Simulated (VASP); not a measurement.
Calculation: revPBE GGA, VASP's PBE PAW potentials (set 64) (plane waves; VASP).

A VASP calculation is set up with these files.

**INCAR**
```
SYSTEM = NbN
PREC = Accurate
ENCUT = 520
EDIFF = 1E-7
NELM = 100
ALGO = Normal
LREAL = .FALSE.
LASPH = .TRUE.
ISMEAR = -5
GGA = RE
LMAXMIX = 4
LWAVE = .FALSE.
LCHARG = .TRUE.
LORBIT = 11
NEDOS = 601
ISIF = 2
```

**POSCAR**
```
NbN
2.216450
  0.0000000000   1.0000000304   1.0000000304
  1.0000000304   0.0000000000   1.0000000304
  1.0000000304   1.0000000304   0.0000000000
Nb N
1 1
Cartesian
  0.0000000000   0.0000000000   0.0000000000
  1.0000000304   1.0000000304   1.0000000304
```

File KPOINTS:
```
Automatic mesh
0
Gamma
16 16 16
0 0 0
```

POTCAR, in this order: Nb_sv N (PBE.64 set). Program: vasp_std.

What VASP printed:

File OSZICAR:
```
       N       E                     dE             d eps       ncg     rms          rms(c)
DAV:   1     0.171856830796E+03    0.17186E+03   -0.10506E+04  3778   0.146E+03
DAV:   2    -0.124581075835E+02   -0.18431E+03   -0.17843E+03  4380   0.502E+02
DAV:   3    -0.224504254079E+02   -0.99923E+01   -0.97851E+01  5313   0.998E+01
DAV:   4    -0.230626220019E+02   -0.61220E+00   -0.60985E+00  5688   0.243E+01
DAV:   5    -0.230830591695E+02   -0.20437E-01   -0.20291E-01  5540   0.347E+00    0.124E+01
DAV:   6    -0.198392020067E+02    0.32439E+01   -0.15868E+01  6037   0.380E+01    0.454E+00
DAV:   7    -0.196871663513E+02    0.15204E+00   -0.88086E-01  5516   0.103E+01    0.263E+00
DAV:   8    -0.196768833505E+02    0.10283E-01   -0.18588E-01  5257   0.481E+00    0.843E-01
DAV:   9    -0.196730305517E+02    0.38528E-02   -0.35353E-02  5158   0.200E+00    0.463E-01
DAV:  10    -0.196732634750E+02   -0.23292E-03   -0.23130E-03  5681   0.611E-01    0.159E-01
DAV:  11    -0.196731645090E+02    0.98966E-04   -0.74451E-04  5081   0.275E-01    0.375E-02
DAV:  12    -0.196731640698E+02    0.43921E-06   -0.43135E-05  4970   0.784E-02    0.742E-03
DAV:  13    -0.196731642119E+02   -0.14218E-06   -0.31469E-06  6300   0.238E-02    0.736E-03
DAV:  14    -0.196731650854E+02   -0.87343E-06   -0.35700E-07  4326   0.850E-03    0.172E-03
DAV:  15    -0.196731649117E+02    0.17365E-06   -0.44287E-08  2550   0.336E-03    0.456E-04
DAV:  16    -0.196731648573E+02    0.54423E-07   -0.80961E-09  2235   0.114E-03
   1 F= -.19673165E+02 E0= -.19673165E+02  d E =0.000000E+00
```

OUTCAR:
```
------------------------ aborting loop because EDIFF is reached ----------------------------------------
  FORCE on cell =-STRESS in cart. coord.  units (eV):
  Direction    XX          YY          ZZ          XY          YZ          ZX
  --------------------------------------------------------------------------------------
  Total        0.0126296      0.0126296      0.0126296      0.0000000     -0.0000000      0.0000000
  in kB        0.9291692      0.9291692      0.9291692      0.0000000     -0.0000000      0.0000000
  external PRESSURE =       0.9291692 kB  Pullay stress =       0.0000000 kB
  volume of cell :       21.78
      direct lattice vectors                 reciprocal lattice vectors
     0.000000000  2.216450067  2.216450067    -0.225585953  0.225585953  0.225585953
     2.216450067  0.000000000  2.216450067     0.225585953 -0.225585953  0.225585953
     2.216450067  2.216450067  0.000000000     0.225585953  0.225585953 -0.225585953
  FREE ENERGIE OF THE ION-ELECTRON SYSTEM (eV)
  ---------------------------------------------------
  free  energy   TOTEN  =       -19.6731648573 eV

  energy  without entropy=      -19.6731648573  energy(sigma->0) =      -19.67316486

 total charge

# of ion       s       p       d       tot
------------------------------------------
    1        2.146   6.049   2.411  10.605
    2        1.243   2.494   0.000   3.737
--------------------------------------------------
tot          3.389   8.543   2.411  14.343
```
(Selected blocks of OUTCAR.)

For a metal the tetrahedron method with Blöchl corrections gives inexact stress and forces.

The compound is NbN in the rock salt structure, the cubic δ form, which competes with hexagonal ones. It was relaxed first. VASP warned that the highest band is occupied, so more bands are needed.
